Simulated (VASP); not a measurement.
A convergence study with VASP on CoPt (L1_0): one setting is varied, all else stays as given below, so the limit is that of these other settings. Each run relaxes cell and ions from the cell shown. The basis is that of the starting cell, so low cut-offs carry a Pulay error.

```
CoPt
1.0
    2.69000     0.00000     0.00000
    0.00000     2.69000     0.00000
    0.00000     0.00000     3.70000
Co Pt
1 1
Direct
  0.00000   0.00000   0.00000
  0.50000   0.50000   0.50000
```
Starting moments (μB, in the order of the record's atoms Co Pt): 2.0 0.0.

The numbers are results of PBE GGA, VASP's PBE PAW potentials (set 64) (plane waves; VASP 6.6.1), not measurements. The tightest run used: 700 eV cut-off, 11×11×8 Γ-centred mesh, first-order Methfessel-Paxton smearing of 0.10 eV, potentials Co Pt.

Task: The settings run are ENCUT = 200; ENCUT = 250; ENCUT = 300; ENCUT = 350; ENCUT = 400; ENCUT = 450; ENCUT = 500; ENCUT = 550; ENCUT = 600; ENCUT = 650; ENCUT = 700. From which on does the relaxed volume stay within 0.1 Å³/atom of the tightest run?

Result: From ENCUT = 300 on: it is off by 0.035 there and by no more than 0.1 in any finer run, while ENCUT = 250 is off by 0.278.
```tsv
setting	relaxed volume (Å³/atom)	E (eV/atom)	moment (μB)	plane waves	difference judged (Å³/atom)
ENCUT = 200	11.790	-6.5721	0.000	184	1.681
ENCUT = 250	13.194	-6.6512	2.204	252	0.278
ENCUT = 300	13.436	-6.6655	2.222	327	0.035
ENCUT = 350	13.433	-6.6603	2.222	408	0.038
ENCUT = 400	13.454	-6.6584	2.223	505	0.017
ENCUT = 450	13.467	-6.6581	2.223	604	0.004
ENCUT = 500	13.468	-6.6582	2.223	690	0.003
ENCUT = 550	13.468	-6.6582	2.223	796	0.003
ENCUT = 600	13.469	-6.6582	2.223	910	0.002
ENCUT = 650	13.470	-6.6582	2.223	1039	0.001
ENCUT = 700	13.471	-6.6582	2.223	1143	0.000
```

The run at 200 eV lost its moment and ended non-magnetic, so its volume and energy differ from the others' by the magnetic state as well as by the basis.

Left out are rungs that failed or repeat a setting and relaxations that didn't move; long series are thinned to 24 rows.

The compound is CoPt in the L1_0 structure.
